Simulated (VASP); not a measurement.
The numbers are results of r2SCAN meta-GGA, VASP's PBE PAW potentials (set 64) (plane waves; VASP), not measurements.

A VASP calculation is set up with these files.

File POSCAR:
```
MoS2
1.0
  1.5728778888   0.9081010276   6.0839111649
 -1.5728778888   0.9081010276   6.0839111649
  0.0000000000  -1.8162030434   6.0839111639
Mo S
1 2
Cart
  0.0000000000  -0.0000000000   0.0001018921
 -0.0000000000  -0.0000007433  13.7243685570
 -0.0000000000  -0.0000005745  10.6105658168
```

File KPOINTS:
```
Automatic mesh
0
Gamma
7 7 7
0 0 0
```

INCAR:
```
# general
SYSTEM  = MoS2
PREC    = Accurate
ENCUT   = 400
LREAL   = .FALSE.
LASPH   = .TRUE.   # aspherical one-centre terms

# electronic loop
EDIFF   = 1E-6
NELM    = 100
ALGO    = Normal   # blocked Davidson
LMAXMIX = 4
LMIXTAU = .TRUE.

# smearing
ISMEAR  = 0   # Gaussian
SIGMA   = 0.05

# functional
METAGGA = R2SCAN

# ions
IBRION  = 2
NSW     = 60   # most ionic steps
ISIF    = 3   # ions, shape and volume
EDIFFG  = -0.02

# output
LWAVE   = .FALSE.
LCHARG  = .FALSE.
```

POTCAR, in this order: Mo_sv S (PBE.64 set). Program: vasp_std.

Output

OUTCAR:
```
 ion  position               nearest neighbor table
   1  0.000  0.000  0.000-   2 2.39   2 2.39   2 2.39   3 2.39   3 2.39   3 2.39
   2  0.752  0.752  0.752-   1 2.39   1 2.39   1 2.39
   3  0.581  0.581  0.581-   1 2.39   1 2.39   1 2.39
  LATTYP: Found a trigonal (rhomboedric) cell.
 ALAT       =     6.3492178567
 COS(alpha) =     0.8772618559
 Subroutine PRICEL returns:
 Original cell was already a primitive cell.
 Subroutine GETGRP returns: Found  6 space group operations
The static configuration has the point symmetry C_3v.
The dynamic configuration has the point symmetry C_3v.
 Subroutine INISYM returns: Found  6 space group operations
 Subroutine IBZKPT returns following result:
 Found     44 irreducible k-points:

 Following reciprocal coordinates:
            Coordinates               Weight
  0.000000  0.000000  0.000000      1.000000
  0.142857 -0.000000  0.000000      6.000000
  0.285714 -0.000000  0.000000      6.000000
  0.428571 -0.000000  0.000000      6.000000
  0.142857  0.142857  0.000000      6.000000
  0.285714  0.142857  0.000000     12.000000
  0.428571  0.142857  0.000000     12.000000
 -0.428571  0.142857 -0.000000     12.000000
 -0.285714  0.142857 -0.000000     12.000000
 -0.142857  0.142857  0.000000      6.000000
  0.285714  0.285714  0.000000      6.000000
  0.428571  0.285714  0.000000     12.000000
 -0.428571  0.285714 -0.000000     12.000000
 -0.285714  0.285714  0.000000      6.000000
  0.428571  0.428571  0.000000      6.000000
 -0.428571  0.428571  0.000000      6.000000
  0.142857  0.142857  0.142857      2.000000
  0.285714  0.142857  0.142857      6.000000
  0.428571  0.142857  0.142857      6.000000
 -0.428571  0.142857  0.142857      6.000000
 -0.285714  0.142857  0.142857      6.000000
 -0.142857  0.142857  0.142857      6.000000
...
```

### OSZICAR
```
...
DAV:  12    -0.450117505087E+02   -0.84327E-07   -0.66060E-07   748   0.716E-03
   3 F= -.45011751E+02 E0= -.45011751E+02  d E =-.163279E-01
       N       E                     dE             d eps       ncg     rms          rms(c)
DAV:   1    -0.450332866962E+02   -0.21536E-01   -0.96796E-01  1552   0.870E+00    0.958E-01
DAV:   2    -0.450188984412E+02    0.14388E-01   -0.70497E-02  1546   0.224E+00    0.433E-01
DAV:   3    -0.450178410229E+02    0.10574E-02   -0.90597E-03  1856   0.620E-01    0.230E-01
DAV:   4    -0.450172295291E+02    0.61149E-03   -0.27174E-03  1636   0.430E-01    0.192E-01
DAV:   5    -0.450172606863E+02   -0.31157E-04   -0.24859E-04  1538   0.134E-01    0.819E-02
DAV:   6    -0.450172303054E+02    0.30381E-04   -0.24942E-04  1503   0.120E-01    0.201E-02
DAV:   7    -0.450172955578E+02   -0.65252E-04   -0.52552E-05  1498   0.610E-02    0.118E-02
DAV:   8    -0.450172967472E+02   -0.11894E-05   -0.33331E-06  1540   0.149E-02    0.536E-03
DAV:   9    -0.450172966316E+02    0.11556E-06   -0.13656E-06   748   0.114E-02
   4 F= -.45017297E+02 E0= -.45017297E+02  d E =-.554612E-02
       N       E                     dE             d eps       ncg     rms          rms(c)
DAV:   1    -0.450173180298E+02   -0.21283E-04   -0.98251E-04  1552   0.276E-01    0.307E-02
DAV:   2    -0.450173038266E+02    0.14203E-04   -0.66480E-05  1553   0.692E-02    0.131E-02
DAV:   3    -0.450173027338E+02    0.10927E-05   -0.80862E-06  1763   0.199E-02    0.740E-03
DAV:   4    -0.450173023911E+02    0.34273E-06   -0.21827E-06  1137   0.126E-02
   5 F= -.45017302E+02 E0= -.45017302E+02  d E =-.555188E-02
       N       E                     dE             d eps       ncg     rms          rms(c)
DAV:   1    -0.450271088534E+02   -0.98061E-02   -0.39222E-01  1496   0.507E+00    0.688E-01
DAV:   2    -0.450217500473E+02    0.53588E-02   -0.78344E-02  1544   0.196E+00    0.461E-01
DAV:   3    -0.450201626418E+02    0.15874E-02   -0.81130E-03  1528   0.594E-01    0.166E-01
DAV:   4    -0.450198979388E+02    0.26470E-03   -0.19678E-03  1528   0.319E-01    0.639E-02
DAV:   5    -0.450200058726E+02   -0.10793E-03   -0.32895E-04  1511   0.148E-01    0.421E-02
DAV:   6    -0.450200276217E+02   -0.21749E-04   -0.12360E-04  1497   0.889E-02    0.215E-02
DAV:   7    -0.450200229063E+02    0.47154E-05   -0.77882E-05  1496   0.751E-02    0.564E-03
DAV:   8    -0.450200508466E+02   -0.27940E-04   -0.25876E-05  1496   0.452E-02    0.263E-03
DAV:   9    -0.450200517441E+02   -0.89757E-06   -0.17252E-06   784   0.122E-02
   6 F= -.45020052E+02 E0= -.45020052E+02  d E =-.274935E-02
       N       E                     dE             d eps       ncg     rms          rms(c)
DAV:   1    -0.450881806152E+02   -0.68130E-01   -0.35014E+00  1496   0.151E+01    0.211E+00
DAV:   2    -0.450418731571E+02    0.46307E-01   -0.72577E-01  1552   0.598E+00    0.140E+00
DAV:   3    -0.450269161573E+02    0.14957E-01   -0.75099E-02  1536   0.181E+00    0.516E-01
DAV:   4    -0.450245418901E+02    0.23743E-02   -0.17671E-02  1536   0.939E-01    0.191E-01
DAV:   5    -0.450255127423E+02   -0.97085E-03   -0.29107E-03  1514   0.441E-01    0.126E-01
DAV:   6    -0.450255636810E+02   -0.50939E-04   -0.12993E-03  1497   0.287E-01    0.630E-02
DAV:   7    -0.450256522198E+02   -0.88539E-04   -0.83224E-04  1496   0.244E-01    0.180E-02
DAV:   8    -0.450258967843E+02   -0.24456E-03   -0.21894E-04  1496   0.134E-01    0.919E-03
DAV:   9    -0.450259051233E+02   -0.83390E-05   -0.12898E-05  1540   0.323E-02    0.448E-03
DAV:  10    -0.450259077195E+02   -0.25962E-05   -0.16030E-06   872   0.112E-02    0.131E-03
DAV:  11    -0.450259079428E+02   -0.22331E-06   -0.41643E-07   748   0.581E-03
   7 F= -.45025908E+02 E0= -.45025908E+02  d E =-.860555E-02
       N       E                     dE             d eps       ncg     rms          rms(c)
DAV:   1    -0.452679462219E+02   -0.24204E+00   -0.13735E+01  1496   0.299E+01    0.439E+00
DAV:   2    -0.450952825013E+02    0.17266E+00   -0.29880E+00  1576   0.121E+01    0.286E+00
DAV:   3    -0.450330271126E+02    0.62255E-01   -0.30469E-01  1560   0.366E+00    0.109E+00
DAV:   4    -0.450240023758E+02    0.90247E-02   -0.64850E-02  1552   0.174E+00    0.401E-01
DAV:   5    -0.450267847054E+02   -0.27823E-02   -0.11376E-02  1519   0.875E-01    0.255E-01
DAV:   6    -0.450268765802E+02   -0.91875E-04   -0.61142E-03  1497   0.618E-01    0.120E-01
DAV:   7    -0.450274971357E+02   -0.62056E-03   -0.34720E-03  1496   0.504E-01    0.422E-02
DAV:   8    -0.450284065885E+02   -0.90945E-03   -0.77219E-04  1496   0.257E-01    0.193E-02
DAV:   9    -0.450284384667E+02   -0.31878E-04   -0.43088E-05  1587   0.579E-02    0.106E-02
DAV:  10    -0.450284479903E+02   -0.95237E-05   -0.71289E-06  1589   0.225E-02    0.216E-03
DAV:  11    -0.450284492687E+02   -0.12783E-05   -0.12727E-06   884   0.110E-02    0.162E-03
DAV:  12    -0.450284494808E+02   -0.21210E-06   -0.46490E-07   748   0.706E-03
   8 F= -.45028449E+02 E0= -.45028449E+02  d E =-.111471E-01
       N       E                     dE             d eps       ncg     rms          rms(c)
DAV:   1    -0.450508426147E+02   -0.22393E-01   -0.60428E-01  1586   0.753E+00    0.132E+00
DAV:   2    -0.450352181878E+02    0.15624E-01   -0.19235E-01  1586   0.326E+00    0.653E-01
DAV:   3    -0.450296604766E+02    0.55577E-02   -0.24299E-02  1586   0.925E-01    0.176E-01
DAV:   4    -0.450295895814E+02    0.70895E-04   -0.34327E-03  1578   0.439E-01    0.940E-02
DAV:   5    -0.450296164998E+02   -0.26918E-04   -0.51261E-04  1771   0.191E-01    0.699E-02
DAV:   6    -0.450296536696E+02   -0.37170E-04   -0.22442E-04  1498   0.118E-01    0.255E-02
DAV:   7    -0.450296480581E+02    0.56115E-05   -0.11401E-04  1496   0.101E-01    0.133E-02
DAV:   8    -0.450296881204E+02   -0.40062E-04   -0.43162E-05  1496   0.583E-02    0.661E-03
DAV:   9    -0.450296947282E+02   -0.66079E-05   -0.71531E-06  1512   0.246E-02    0.207E-03
DAV:  10    -0.450296950427E+02   -0.31443E-06   -0.26313E-07   748   0.483E-03
   9 F= -.45029695E+02 E0= -.45029695E+02  d E =-.124556E-02
       N       E                     dE             d eps       ncg     rms          rms(c)
DAV:   1    -0.450302509493E+02   -0.55622E-03   -0.15238E-02  1586   0.120E+00    0.212E-01
DAV:   2    -0.450298525961E+02    0.39835E-03   -0.46913E-03  1586   0.510E-01    0.102E-01
DAV:   3    -0.450297198184E+02    0.13278E-03   -0.59524E-04  1586   0.145E-01    0.277E-02
DAV:   4    -0.450297168990E+02    0.29195E-05   -0.84756E-05  1578   0.699E-02    0.156E-02
DAV:   5    -0.450297159288E+02    0.97012E-06   -0.12231E-05  1763   0.301E-02    0.112E-02
DAV:   6    -0.450297158795E+02    0.49323E-07   -0.58683E-06  1472   0.190E-02
  10 F= -.45029716E+02 E0= -.45029716E+02  d E =-.126640E-02
       N       E                     dE             d eps       ncg     rms          rms(c)
DAV:   1    -0.450297240525E+02   -0.81237E-05   -0.31391E-04  1578   0.171E-01    0.309E-02
DAV:   2    -0.450297181640E+02    0.58885E-05   -0.90475E-05  1578   0.716E-02    0.131E-02
DAV:   3    -0.450297161089E+02    0.20551E-05   -0.10476E-05  1560   0.193E-02    0.385E-03
DAV:   4    -0.450297159100E+02    0.19889E-06   -0.15532E-06   772   0.980E-03
  11 F= -.45029716E+02 E0= -.45029716E+02  d E =-.126643E-02
       N       E                     dE             d eps       ncg     rms          rms(c)
DAV:   1    -0.450298689583E+02   -0.15285E-03   -0.50813E-03  1496   0.635E-01    0.684E-02
DAV:   2    -0.450297968887E+02    0.72070E-04   -0.51037E-04  1682   0.150E-01    0.404E-02
DAV:   3    -0.450297879955E+02    0.88933E-05   -0.62286E-05  1618   0.615E-02    0.150E-02
DAV:   4    -0.450297851132E+02    0.28823E-05   -0.21147E-05  1777   0.320E-02    0.102E-02
DAV:   5    -0.450297846230E+02    0.49016E-06   -0.26168E-06  1210   0.133E-02
  12 F= -.45029785E+02 E0= -.45029785E+02  d E =-.687130E-04
```

File OUTCAR:
```
------------------------ aborting loop because EDIFF is reached ----------------------------------------
  FORCE on cell =-STRESS in cart. coord.  units (eV):
  Direction    XX          YY          ZZ          XY          YZ          ZX
  --------------------------------------------------------------------------------------
  Total        0.0589567      0.0589567     -0.0325108      0.0000000      0.0000000      0.0000000
  in kB        1.6775526      1.6775521     -0.9250629      0.0000000      0.0000000      0.0000000
  external PRESSURE =       0.8100139 kB  Pullay stress =       0.0000000 kB
  volume of cell :       56.31
      direct lattice vectors                 reciprocal lattice vectors
     1.590853101  0.918478995  6.422686897     0.314296776  0.181459352  0.051899369
    -1.590853101  0.918478995  6.422686897    -0.314296776  0.181459352  0.051899369
    -0.000000000 -1.836959045  6.422686904     0.000000000 -0.362918703  0.051899339
 POSITION                                       TOTAL-FORCE (eV/Angst)
 -----------------------------------------------------------------------------------
     -0.00000     -0.00000     19.26776        -0.000000     -0.000000      0.009626
     -0.00000     -0.00000     14.39793        -0.000000     -0.000000      0.000601
     -0.00000     -0.00000     11.29247         0.000000      0.000000     -0.010227
 -----------------------------------------------------------------------------------
    total drift:                               -0.000000      0.000003     -0.000090
  FREE ENERGIE OF THE ION-ELECTRON SYSTEM (eV)
  ---------------------------------------------------
  free  energy   TOTEN  =       -45.0297846230 eV

  energy  without entropy=      -45.0297846230  energy(sigma->0) =      -45.02978462

 reached required accuracy - stopping structural energy minimisation
```
(Selected blocks of OUTCAR.)

### CONTCAR
```
MoS2
   1.00000000000000
     1.5908531009072711    0.9184789949136458    6.4226868968042341
    -1.5908531009072711    0.9184789949136458    6.4226868968042341
    -0.0000000000000000   -1.8369590451344833    6.4226869041661834
  Mo              S
     1     2
Direct
     0.9999846172222177    0.9999846172222177    0.9999846172221781
     0.7472432168224434    0.7472432168224434    0.7472432169250872
     0.5860721658553311    0.5860721658553311    0.5860721658527289
```

Energy and stress use the plane-wave basis of the starting cell.

The structure is 3R-MoS2 (R3m), a known layered polytype of MoS2 beside the more common 2H. The starting cell was generated from this structure type. This run relaxes it without a dispersion correction. r2SCAN alone misses long-range van der Waals attraction, so the layers are bound too weakly and the spacing between them comes out too large. Symmetry was kept, so distortions that lower it aren't found. The start is the result of an earlier pass.
